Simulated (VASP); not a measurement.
All values below come from PBEsol GGA, VASP's PBE PAW potentials (set 64) (plane waves; VASP 6.6.1).

Input for VASP

KPOINTS:
```
Automatic mesh
0
Gamma
6 6 6
0 0 0
```

File POSCAR:
```
K2O
1
    0.0000000000     3.1743329966     3.1743329966
    3.1743329966     0.0000000000     3.1743329966
    3.1743329966     3.1743329966     0.0000000000
K O
2 1
Direct
  0.2500000000   0.2500000000   0.2500000000
  0.7500000000   0.7500000000   0.7500000000
  0.0000000000   0.0000000000   0.0000000000
```

### INCAR
```
# general
SYSTEM=K2O
PREC  =Accurate
ENCUT =650
LREAL =.FALSE.
LASPH =.TRUE.

# electronic loop
EDIFF =1E-7
NELM  =100
ALGO  =Normal

# smearing
ISMEAR=0
SIGMA =0.05

# functional
GGA   =PS

# ions
IBRION=6
NSW   =1
ISIF  =3
POTIM =0.015
NFREE =2

# output
LWAVE =.FALSE.
LCHARG=.FALSE.
```

POTCAR, in this order: K_sv O (PBE.64 set). Program: vasp_std.

The run wrote:

File OUTCAR:
```
 ion  position               nearest neighbor table
   1  0.250  0.250  0.250-   3 2.75   3 2.75   3 2.75   3 2.75   2 3.17   2 3.17   2 3.17   2 3.17
                             2 3.17   2 3.17
   2  0.750  0.750  0.750-   3 2.75   3 2.75   3 2.75   3 2.75   1 3.17   1 3.17   1 3.17   1 3.17
                             1 3.17   1 3.17
   3  0.000  0.000  0.000-   2 2.75   2 2.75   2 2.75   1 2.75   1 2.75   1 2.75   2 2.75   1 2.75
  LATTYP: Found a face centered cubic cell.
 ALAT       =     6.3486659932
 Subroutine PRICEL returns:
 Original cell was already a primitive cell.
 Subroutine GETGRP returns: Found 48 space group operations
The static configuration has the point symmetry O_h .
The dynamic configuration has the point symmetry O_h .
 Subroutine INISYM returns: Found 48 space group operations
 Subroutine IBZKPT returns following result:
 Found     16 irreducible k-points:

 Following reciprocal coordinates:
            Coordinates               Weight
  0.000000  0.000000  0.000000      1.000000
  0.166667  0.000000  0.000000      8.000000
  0.333333  0.000000  0.000000      8.000000
  0.500000  0.000000  0.000000      4.000000
  0.166667  0.166667  0.000000      6.000000
  0.333333  0.166667  0.000000     24.000000
  0.500000  0.166667  0.000000     24.000000
 -0.333333  0.166667  0.000000     24.000000
 -0.166667  0.166667  0.000000     12.000000
  0.333333  0.333333  0.000000      6.000000
  0.500000  0.333333  0.000000     24.000000
 -0.333333  0.333333  0.000000     12.000000
  0.500000  0.500000  0.000000      3.000000
  0.500000  0.333333  0.166667     24.000000
 -0.333333  0.333333  0.166667     24.000000
 -0.333333  0.500000  0.166667     12.000000
 Subroutine IBZKPT_HF returns following result:
   k-points           NKPTS =     16   k-points in BZ     NKDIM =     16   number of bands    NBANDS=     16
   number of dos      NEDOS =    301   number of ions     NIONS =      3
   total plane-waves  NPLWV =  64000
   dimension x,y,z NGX =    40 NGY =   40 NGZ =   40
...
```

File OSZICAR:
```
...
DAV:   6    -0.106625685275E+02   -0.65960E-05   -0.18094E-05  2816   0.337E-02    0.554E-03
DAV:   7    -0.106625687186E+02   -0.19108E-06   -0.20163E-06  2936   0.141E-02    0.175E-03
DAV:   8    -0.106625688836E+02   -0.16505E-06   -0.19601E-07  2624   0.404E-03    0.773E-04
DAV:   9    -0.106625688991E+02   -0.15429E-07   -0.21181E-08  1448   0.145E-03
   9 F= -.10662569E+02 E0= -.10662569E+02  d E =-.634972E-18
       N       E                     dE             d eps       ncg     rms          rms(c)
DAV:   1    -0.106792227367E+02   -0.16654E-01   -0.18466E+00  2304   0.112E+01    0.845E-01
DAV:   2    -0.106677400724E+02    0.11483E-01   -0.16065E-02  3192   0.117E+00    0.501E-01
DAV:   3    -0.106623169509E+02    0.54231E-02   -0.13180E-02  3136   0.111E+00    0.615E-02
DAV:   4    -0.106624254282E+02   -0.10848E-03   -0.63601E-04  3016   0.276E-01    0.382E-02
DAV:   5    -0.106625573587E+02   -0.13193E-03   -0.63134E-05  3128   0.753E-02    0.625E-03
DAV:   6    -0.106625709607E+02   -0.13602E-04   -0.78603E-06  3120   0.248E-02    0.310E-03
DAV:   7    -0.106625684877E+02    0.24731E-05   -0.10695E-06  3056   0.918E-03    0.118E-03
DAV:   8    -0.106625697023E+02   -0.12146E-05   -0.17740E-07  2176   0.374E-03    0.540E-04
DAV:   9    -0.106625687294E+02    0.97290E-06   -0.72702E-08  1840   0.242E-03    0.126E-04
DAV:  10    -0.106625686751E+02    0.54299E-07   -0.14370E-08  1520   0.105E-03
  10 F= -.10662569E+02 E0= -.10662569E+02  d E =-.630417E-18
       N       E                     dE             d eps       ncg     rms          rms(c)
DAV:   1    -0.107074747524E+02   -0.44906E-01   -0.20936E+00  2296   0.120E+01    0.129E+00
DAV:   2    -0.106775775983E+02    0.29897E-01   -0.22862E-02  3208   0.147E+00    0.733E-01
DAV:   3    -0.106624428769E+02    0.15135E-01   -0.26564E-02  3104   0.155E+00    0.843E-02
DAV:   4    -0.106625437441E+02   -0.10087E-03   -0.12105E-03  2952   0.364E-01    0.556E-02
DAV:   5    -0.106625581303E+02   -0.14386E-04   -0.64922E-05  3536   0.586E-02    0.322E-02
DAV:   6    -0.106625685042E+02   -0.10374E-04   -0.17766E-05  2856   0.393E-02    0.636E-03
DAV:   7    -0.106625687759E+02   -0.27166E-06   -0.32136E-06  3200   0.157E-02    0.196E-03
DAV:   8    -0.106625689042E+02   -0.12831E-06   -0.43810E-07  2776   0.562E-03    0.799E-04
DAV:   9    -0.106625689074E+02   -0.31837E-08   -0.44083E-08  1616   0.203E-03
  11 F= -.10662569E+02 E0= -.10662569E+02  d E =-.607653E-18
       N       E                     dE             d eps       ncg     rms          rms(c)
DAV:   1    -0.106853742184E+02   -0.22805E-01   -0.16901E+00  2344   0.105E+01    0.842E-01
DAV:   2    -0.106715068065E+02    0.13867E-01   -0.14110E-02  3160   0.115E+00    0.501E-01
DAV:   3    -0.106626058242E+02    0.89010E-02   -0.13371E-02  3064   0.113E+00    0.640E-02
DAV:   4    -0.106626173553E+02   -0.11531E-04   -0.69648E-04  2984   0.283E-01    0.386E-02
DAV:   5    -0.106625842741E+02    0.33081E-04   -0.60770E-05  3216   0.622E-02    0.171E-02
DAV:   6    -0.106625689075E+02    0.15367E-04   -0.18517E-05  3024   0.360E-02    0.342E-03
DAV:   7    -0.106625691443E+02   -0.23679E-06   -0.16658E-06  2968   0.123E-02    0.119E-03
DAV:   8    -0.106625688848E+02    0.25957E-06   -0.19720E-07  2488   0.401E-03    0.577E-04
DAV:   9    -0.106625689318E+02   -0.47070E-07   -0.78459E-08  1672   0.251E-03
  12 F= -.10662569E+02 E0= -.10662569E+02  d E =-.617899E-18
       N       E                     dE             d eps       ncg     rms          rms(c)
DAV:   1    -0.107075208100E+02   -0.44952E-01   -0.20288E+00  2312   0.117E+01    0.129E+00
DAV:   2    -0.106775738116E+02    0.29947E-01   -0.22568E-02  3192   0.146E+00    0.733E-01
DAV:   3    -0.106624361001E+02    0.15138E-01   -0.26423E-02  3088   0.155E+00    0.840E-02
DAV:   4    -0.106625435203E+02   -0.10742E-03   -0.11200E-03  2936   0.359E-01    0.523E-02
DAV:   5    -0.106625660663E+02   -0.22546E-04   -0.55827E-05  3592   0.664E-02    0.177E-02
DAV:   6    -0.106625686557E+02   -0.25893E-05   -0.14461E-05  2920   0.272E-02    0.595E-03
DAV:   7    -0.106625687011E+02   -0.45438E-07   -0.20645E-06  3008   0.139E-02    0.193E-03
DAV:   8    -0.106625688839E+02   -0.18282E-06   -0.23995E-07  2672   0.444E-03    0.761E-04
DAV:   9    -0.106625689049E+02   -0.20990E-07   -0.22379E-08  1640   0.131E-03
  13 F= -.10662569E+02 E0= -.10662569E+02  d E =-.576614E-18
       N       E                     dE             d eps       ncg     rms          rms(c)
DAV:   1    -0.106704176092E+02   -0.78487E-02   -0.13104E+00  1472   0.952E+00    0.563E-01
DAV:   2    -0.106664185361E+02    0.39991E-02   -0.26853E-02  2192   0.155E+00    0.348E-01
DAV:   3    -0.106627904420E+02    0.36281E-02   -0.47854E-03  2096   0.671E-01    0.839E-02
DAV:   4    -0.106627511057E+02    0.39336E-04   -0.76981E-04  2152   0.266E-01    0.182E-02
DAV:   5    -0.106627431515E+02    0.79542E-05   -0.46677E-05  2008   0.685E-02    0.758E-03
DAV:   6    -0.106627397783E+02    0.33732E-05   -0.89964E-06  2080   0.244E-02    0.381E-03
DAV:   7    -0.106627363879E+02    0.33904E-05   -0.23575E-06  1952   0.130E-02    0.129E-03
DAV:   8    -0.106627364457E+02   -0.57708E-07   -0.35309E-07  1896   0.524E-03
  14 F= -.10662736E+02 E0= -.10662736E+02  d E =-.649039E-17
       N       E                     dE             d eps       ncg     rms          rms(c)
DAV:   1    -0.106605366589E+02    0.21997E-02   -0.14307E+00  1480   0.840E+00    0.147E-01
DAV:   2    -0.106626909497E+02   -0.21543E-02   -0.23452E-02  2008   0.126E+00    0.944E-02
DAV:   3    -0.106627389673E+02   -0.48018E-04   -0.69247E-04  2360   0.150E-01    0.624E-02
DAV:   4    -0.106627363895E+02    0.25777E-05   -0.25653E-05  2112   0.516E-02    0.188E-02
DAV:   5    -0.106627371975E+02   -0.80800E-06   -0.37667E-06  2048   0.179E-02    0.363E-03
DAV:   6    -0.106627369001E+02    0.29739E-06   -0.92419E-07  2056   0.972E-03    0.103E-03
DAV:   7    -0.106627368752E+02    0.24915E-07   -0.11336E-07  1472   0.328E-03
  15 F= -.10662737E+02 E0= -.10662737E+02  d E =-.647735E-17
       N       E                     dE             d eps       ncg     rms          rms(c)
DAV:   1    -0.106598033945E+02    0.29335E-02   -0.17692E+00   960   0.102E+01    0.162E-01
DAV:   2    -0.106629482118E+02   -0.31448E-02   -0.34661E-02  1192   0.160E+00    0.744E-02
DAV:   3    -0.106628484129E+02    0.99799E-04   -0.60314E-04  1656   0.175E-01    0.459E-02
DAV:   4    -0.106627713679E+02    0.77045E-04   -0.20391E-04  1424   0.103E-01    0.208E-02
DAV:   5    -0.106627626639E+02    0.87041E-05   -0.57432E-05  1336   0.489E-02    0.831E-03
DAV:   6    -0.106627598670E+02    0.27969E-05   -0.43306E-06  1272   0.176E-02    0.272E-03
DAV:   7    -0.106627591788E+02    0.68820E-06   -0.96477E-07  1352   0.616E-03    0.698E-04
DAV:   8    -0.106627593253E+02   -0.14644E-06   -0.31569E-08   920   0.143E-03    0.260E-04
DAV:   9    -0.106627592736E+02    0.51665E-07   -0.96407E-09   792   0.785E-04
  16 F= -.10662759E+02 E0= -.10662759E+02  d E =-.646573E-17
       N       E                     dE             d eps       ncg     rms          rms(c)
DAV:   1    -0.106609003192E+02    0.18590E-02   -0.41981E+00  1088   0.117E+01    0.218E-01
DAV:   2    -0.106633123302E+02   -0.24120E-02   -0.34033E-02  1088   0.114E+00    0.151E-01
DAV:   3    -0.106629065191E+02    0.40581E-03   -0.20163E-03  1504   0.246E-01    0.863E-02
DAV:   4    -0.106627566148E+02    0.14990E-03   -0.70948E-04  1408   0.184E-01    0.225E-02
DAV:   5    -0.106627597126E+02   -0.30979E-05   -0.72082E-05  1200   0.554E-02    0.148E-02
DAV:   6    -0.106627598798E+02   -0.16717E-06   -0.12149E-05  1288   0.277E-02    0.791E-03
DAV:   7    -0.106627592033E+02    0.67651E-06   -0.53403E-06  1200   0.132E-02    0.181E-03
DAV:   8    -0.106627592857E+02   -0.82394E-07   -0.34901E-07  1200   0.449E-03
  17 F= -.10662759E+02 E0= -.10662759E+02  d E =-.642740E-17
```

**OUTCAR**
```
------------------------ aborting loop because EDIFF is reached ----------------------------------------
  FORCE on cell =-STRESS in cart. coord.  units (eV):
  Direction    XX          YY          ZZ          XY          YZ          ZX
  --------------------------------------------------------------------------------------
  Total       -0.0210837     -0.0205019     -0.0205019     -0.0000000     -0.0000000      0.0000000
  in kB       -0.5280442     -0.5134730     -0.5134730     -0.0000000     -0.0000000      0.0000000
  external PRESSURE =      -0.5183301 kB  Pullay stress =       0.0000000 kB
  volume of cell :       63.97
      direct lattice vectors                 reciprocal lattice vectors
     0.000000000  3.174332997  3.174332997    -0.157513405  0.157513405  0.157513405
     3.174332997  0.000000000  3.174332997     0.157513405 -0.157513405  0.157513405
     3.174332997  3.174332997  0.000000000     0.157513405  0.157513405 -0.157513405
 POSITION                                       TOTAL-FORCE (eV/Angst)
 -----------------------------------------------------------------------------------
      1.58717      1.58717      1.58717        -0.015622      0.000000      0.000000
      4.76150      4.76150      4.76150        -0.015622     -0.000000     -0.000000
     -0.01500      0.00000      0.00000         0.031245      0.000000      0.000000
 -----------------------------------------------------------------------------------
    total drift:                                0.000081      0.000000      0.000000
  FREE ENERGIE OF THE ION-ELECTRON SYSTEM (eV)
  ---------------------------------------------------
  free  energy   TOTEN  =       -10.6627592857 eV

  energy  without entropy=      -10.6627592857  energy(sigma->0) =      -10.66275929

   1 f  =    6.185598 THz    38.865257 2PiTHz  206.329334 cm-1    25.581566 meV
             X         Y         Z           dx          dy          dz
      1.587166  1.587166  1.587166     0.262656   -0.126370   -0.000000
      4.761499  4.761499  4.761499     0.262656   -0.126370    0.000000
      0.000000  0.000000  0.000000    -0.821009    0.395006    0.000000

   2 f  =    6.185598 THz    38.865257 2PiTHz  206.329334 cm-1    25.581566 meV
             X         Y         Z           dx          dy          dz
      1.587166  1.587166  1.587166     0.000000    0.000000   -0.291474
      4.761499  4.761499  4.761499     0.000000    0.000000   -0.291474
      0.000000  0.000000  0.000000     0.000000   -0.000000    0.911090

   3 f  =    6.185598 THz    38.865257 2PiTHz  206.329334 cm-1    25.581566 meV
             X         Y         Z           dx          dy          dz
      1.587166  1.587166  1.587166     0.126370    0.262656   -0.000000
      4.761499  4.761499  4.761499     0.126370    0.262656    0.000000
      0.000000  0.000000  0.000000    -0.395006   -0.821009   -0.000000

   4 f  =    4.676040 THz    29.380424 2PiTHz  155.975893 cm-1    19.338537 meV
             X         Y         Z           dx          dy          dz
      1.587166  1.587166  1.587166    -0.243557   -0.056232   -0.661451
      4.761499  4.761499  4.761499     0.243557    0.056232    0.661451
      0.000000  0.000000  0.000000     0.000000    0.000000    0.000000

   5 f  =    4.676040 THz    29.380424 2PiTHz  155.975893 cm-1    19.338537 meV
             X         Y         Z           dx          dy          dz
      1.587166  1.587166  1.587166     0.159072   -0.688982   -0.000000
      4.761499  4.761499  4.761499    -0.159072    0.688982    0.000000
      0.000000  0.000000  0.000000     0.000000    0.000000    0.000000

   6 f  =    4.676040 THz    29.380424 2PiTHz  155.975893 cm-1    19.338537 meV
             X         Y         Z           dx          dy          dz
      1.587166  1.587166  1.587166    -0.644497   -0.148802    0.249964
      4.761499  4.761499  4.761499     0.644497    0.148802   -0.249964
      0.000000  0.000000  0.000000     0.000000   -0.000000   -0.000000

   7 f/i=    0.000460 THz     0.002890 2PiTHz    0.015345 cm-1     0.001903 meV
             X         Y         Z           dx          dy          dz
      1.587166  1.587166  1.587166     0.000000   -0.000000    0.644238
      4.761499  4.761499  4.761499     0.000000   -0.000000    0.644238
      0.000000  0.000000  0.000000    -0.000000   -0.000000    0.412207

   8 f/i=    0.000460 THz     0.002890 2PiTHz    0.015345 cm-1     0.001903 meV
             X         Y         Z           dx          dy          dz
      1.587166  1.587166  1.587166    -0.020328    0.643917    0.000000
      4.761499  4.761499  4.761499    -0.020328    0.643917   -0.000000
      0.000000  0.000000  0.000000    -0.013006    0.412002    0.000000

   9 f/i=    0.000460 THz     0.002890 2PiTHz    0.015345 cm-1     0.001903 meV
             X         Y         Z           dx          dy          dz
      1.587166  1.587166  1.587166     0.643917    0.020328    0.000000
      4.761499  4.761499  4.761499     0.643917    0.020328   -0.000000
      0.000000  0.000000  0.000000     0.412002    0.013006    0.000000

 ELASTIC MODULI CONTR FROM IONIC RELAXATION (kBar)
 Direction    XX          YY          ZZ          XY          YZ          ZX
 --------------------------------------------------------------------------------
 XX          -0.0000     -0.0000      0.0000     -0.0000      0.0000      0.0000
 YY          -0.0000     -0.0000      0.0000     -0.0000      0.0000      0.0000
 ZZ           0.0000      0.0000     -0.0000      0.0000     -0.0000     -0.0000
 XY          -0.0000     -0.0000      0.0000     -5.6850      0.0000      0.0000
 YZ           0.0000      0.0000     -0.0000      0.0000     -5.6850     -0.0000
 ZX           0.0000      0.0000     -0.0000      0.0000     -0.0000     -5.6850
 --------------------------------------------------------------------------------

 TOTAL ELASTIC MODULI (kBar)
 Direction    XX          YY          ZZ          XY          YZ          ZX
 --------------------------------------------------------------------------------
 XX         674.1371    128.1570    128.1570     -0.0000     -0.0000      0.0000
 YY         128.1570    674.1371    128.1570     -0.0000      0.0000      0.0000
 ZZ         128.1570    128.1570    674.1371     -0.0000     -0.0000     -0.0000
 XY          -0.0000     -0.0000     -0.0000     89.5936      0.0000      0.0000
 YZ          -0.0000      0.0000     -0.0000      0.0000     89.5936     -0.0000
 ZX           0.0000      0.0000     -0.0000      0.0000     -0.0000     89.5936
 --------------------------------------------------------------------------------
```
(Selected blocks of OUTCAR.)

The compound is K2O in the antifluorite structure. It was relaxed first.
